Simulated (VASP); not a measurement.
Level of theory: PBEsol GGA, VASP's PBE PAW potentials (set 64) (plane waves; VASP).

Input for VASP

### KPOINTS
```
K-points
0
gamma
  3 3 3
0 0 0
```

### INCAR
```
NELM = 100   ! most electronic steps
LASPH = .TRUE.   ! aspherical one-centre terms
SYSTEM = FeF3
EDIFF = 1E-6
ISPIN = 2   ! spin-polarised
GGA = PS   ! PBEsol
LMAXMIX = 4   ! l cut-off of mixed one-centre charges
ISIF = 2
LWAVE = .FALSE.
ISMEAR = -1   ! Fermi-Dirac
LCHARG = .FALSE.
LREAL = .FALSE.   ! projection in real space or not
ALGO = Normal   ! blocked Davidson
PREC = Accurate
MAGMOM = 4.0 4.0 0.0 0.0 0.0 0.0 0.0 0.0
LORBIT = 11   ! lm-projected
SIGMA = 0.1   ! width (eV)
ENCUT = 400
```

**POSCAR**
```
FeF3
1.0
  2.5970930000   1.4994330000   4.4449810000
 -2.5970930000   1.4994330000   4.4449810000
  0.0000000000  -2.9988650000   4.4449810000
Fe F
2 6
Cart
  0.0000000000   0.0000005000   6.6674715000
  0.0000000000   0.0000000000   0.0000000000
  0.4638408098  -1.4994322500   5.5562262500
  1.0666260951   1.1514147614   5.5562262500
 -1.5304669049   0.3480187386   5.5562262500
 -0.4638408098   1.4994332500   7.7787167500
 -1.0666260951  -1.1514137614   7.7787167500
  1.5304669049  -0.3480177386   7.7787167500
```

POTCAR, in this order: Fe F (PBE.64 set). Program: vasp_std.

Output

**OSZICAR**
```
       N       E                     dE             d eps       ncg     rms          rms(c)
DAV:   1     0.664930556417E+03    0.66493E+03   -0.25095E+04   912   0.136E+03
DAV:   2     0.334503855121E+02   -0.63148E+03   -0.57486E+03   990   0.403E+02
DAV:   3    -0.539659895846E+02   -0.87416E+02   -0.84988E+02  1016   0.183E+02
DAV:   4    -0.567551536731E+02   -0.27892E+01   -0.27831E+01  1050   0.377E+01
DAV:   5    -0.568442391476E+02   -0.89085E-01   -0.89052E-01  1120   0.624E+00    0.364E+01
DAV:   6    -0.465483822375E+02    0.10296E+02   -0.53353E+01  1280   0.810E+01    0.402E+01
DAV:   7    -0.463411595058E+02    0.20722E+00   -0.38063E+00  1294   0.310E+01    0.235E+01
DAV:   8    -0.462229520762E+02    0.11821E+00   -0.63692E-01  1164   0.631E+00    0.141E+01
DAV:   9    -0.461656347121E+02    0.57317E-01   -0.91271E-02  1388   0.632E+00    0.195E+00
DAV:  10    -0.461669121041E+02   -0.12774E-02   -0.36756E-02  1288   0.424E+00    0.104E+00
DAV:  11    -0.461656103153E+02    0.13018E-02   -0.15316E-02  1228   0.348E+00    0.528E-01
DAV:  12    -0.461649654432E+02    0.64487E-03   -0.32691E-03  1234   0.148E+00    0.920E-02
DAV:  13    -0.461650860223E+02   -0.12058E-03   -0.67293E-04  1404   0.472E-01    0.110E-01
DAV:  14    -0.461650613808E+02    0.24642E-04   -0.35966E-04  1300   0.459E-01    0.372E-02
DAV:  15    -0.461650637209E+02   -0.23401E-05   -0.27363E-05  1328   0.930E-02    0.601E-03
DAV:  16    -0.461650637925E+02   -0.71637E-07   -0.44022E-06   888   0.151E-02
   1 F= -.46165064E+02 E0= -.46131540E+02  d E =-.670485E-01  mag=     9.4901
```

OUTCAR:
```
------------------------ aborting loop because EDIFF is reached ----------------------------------------
  FORCE on cell =-STRESS in cart. coord.  units (eV):
  Direction    XX          YY          ZZ          XY          YZ          ZX
  --------------------------------------------------------------------------------------
  Total       -5.8544686     -5.8544711     -6.1018151      0.0000000     -0.0000005     -0.0000000
  in kB      -90.3155298    -90.3155688    -94.1312876      0.0000000     -0.0000071     -0.0000000
  external PRESSURE =     -91.5874621 kB  Pullay stress =       0.0000000 kB
  volume of cell :      103.86
      direct lattice vectors                 reciprocal lattice vectors
     2.597093000  1.499433000  4.444981000     0.192522948  0.111153152  0.074990938
    -2.597093000  1.499433000  4.444981000    -0.192522948  0.111153152  0.074990938
     0.000000000 -2.998865000  4.444981000     0.000000000 -0.222306303  0.074990963
 POSITION                                       TOTAL-FORCE (eV/Angst)
 -----------------------------------------------------------------------------------
      0.00000      0.00000      6.66747         0.000000      0.000000      0.000000
      0.00000      0.00000      0.00000         0.000000      0.000000      0.000000
      0.46384     -1.49943      5.55623         0.051432     -0.000000     -0.000000
      1.06663      1.15141      5.55623        -0.025716      0.044541      0.000000
     -1.53047      0.34802      5.55623        -0.025716     -0.044541      0.000000
     -0.46384      1.49943      7.77872        -0.051432      0.000000     -0.000000
     -1.06663     -1.15141      7.77872         0.025716     -0.044541      0.000000
      1.53047     -0.34802      7.77872         0.025716      0.044541      0.000000
 -----------------------------------------------------------------------------------
    total drift:                               -0.000000      0.000000      0.000000
  FREE ENERGIE OF THE ION-ELECTRON SYSTEM (eV)
  ---------------------------------------------------
  free  energy   TOTEN  =       -46.1650637925 eV

  energy  without entropy=      -46.0980153135  energy(sigma->0) =      -46.13153955

 total charge

# of ion       s       p       d       tot
------------------------------------------
    1        0.345   0.534   5.817   6.696
    2        0.345   0.534   5.817   6.696
    3        1.771   4.362   0.000   6.133
    4        1.771   4.362   0.000   6.133
    5        1.771   4.362   0.000   6.133
    6        1.771   4.362   0.000   6.133
    7        1.771   4.362   0.000   6.133
    8        1.771   4.362   0.000   6.133
--------------------------------------------------
tot         11.318  27.237  11.634  50.189

 magnetization (x)

# of ion       s       p       d       tot
------------------------------------------
    1        0.020   0.029   4.005   4.054
    2        0.020   0.029   4.005   4.054
    3        0.009   0.181   0.000   0.190
    4        0.009   0.181   0.000   0.190
    5        0.009   0.181   0.000   0.190
    6        0.009   0.181   0.000   0.190
    7        0.009   0.181   0.000   0.190
    8        0.009   0.181   0.000   0.190
--------------------------------------------------
tot          0.093   1.144   8.010   9.247
```
(Selected blocks of OUTCAR.)

File OUTCAR:
```
 val. band max:       -0.4443966061   @ k =   0.3333   0.3333   0.0000

 cond. band min:      -0.4000107203   @ k =   0.0000   0.0000   0.0000


 Fermi energy:        -0.4009923570

 spin component 1

 k-point     1 :       0.0000    0.0000    0.0000
  band No.  band energies     occupation
      1     -23.8325      1.00000
      2     -23.0576      1.00000
      3     -23.0488      1.00000
      4     -23.0488      1.00000
      5     -23.0403      1.00000
      6     -23.0403      1.00000
      7      -8.1178      1.00000
      8      -8.0184      1.00000
      9      -8.0184      1.00000
     10      -6.7673      1.00000
     11      -6.7673      1.00000
     12      -6.7418      1.00000
     13      -6.3380      1.00000
     14      -6.3380      1.00000
     15      -6.1579      1.00000
     16      -4.7605      1.00000
     17      -4.6900      1.00000
     18      -4.6900      1.00000
     19      -4.2079      1.00000
     20      -4.2079      1.00000
     21      -4.0759      1.00000
     22      -3.7675      1.00000
     23      -3.7675      1.00000
     24      -3.6296      1.00000
     25      -3.6296      1.00000
     26      -3.6213      1.00000
     27      -3.4867      1.00000
     28      -3.1199      1.00000
     29      -3.1199      1.00000
     30      -2.8333      1.00000
     31      -2.5033      1.00000
     32      -2.5033      1.00000
     33      -0.2371      0.16266
     34      -0.2371      0.16266
     35       4.6169      0.00000
     36      10.2781      0.00000
     37      11.1572      0.00000
     38      11.3181      0.00000

 k-point     2 :       0.3333    0.0000   -0.0000
  band No.  band energies     occupation
      1     -23.6490      1.00000
      2     -23.2529      1.00000
      3     -23.0640      1.00000
      4     -23.0618      1.00000
      5     -23.0390      1.00000
      6     -23.0340      1.00000
      7      -7.6943      1.00000
      8      -7.6824      1.00000
...
```

At this cut-off the stress carries a Pulay error, which pulls relaxed volumes low. The moments were started parallel, and other spin orders were not tried in this run.

The structure comes from a measured FeF3 entry of the Crystallography Open Database, whose conditions weren't checked. The cell was not relaxed at this level. The k-mesh is coarse (spacing up to 0.49 per Å, 2π included), so the numbers may not be converged in it.
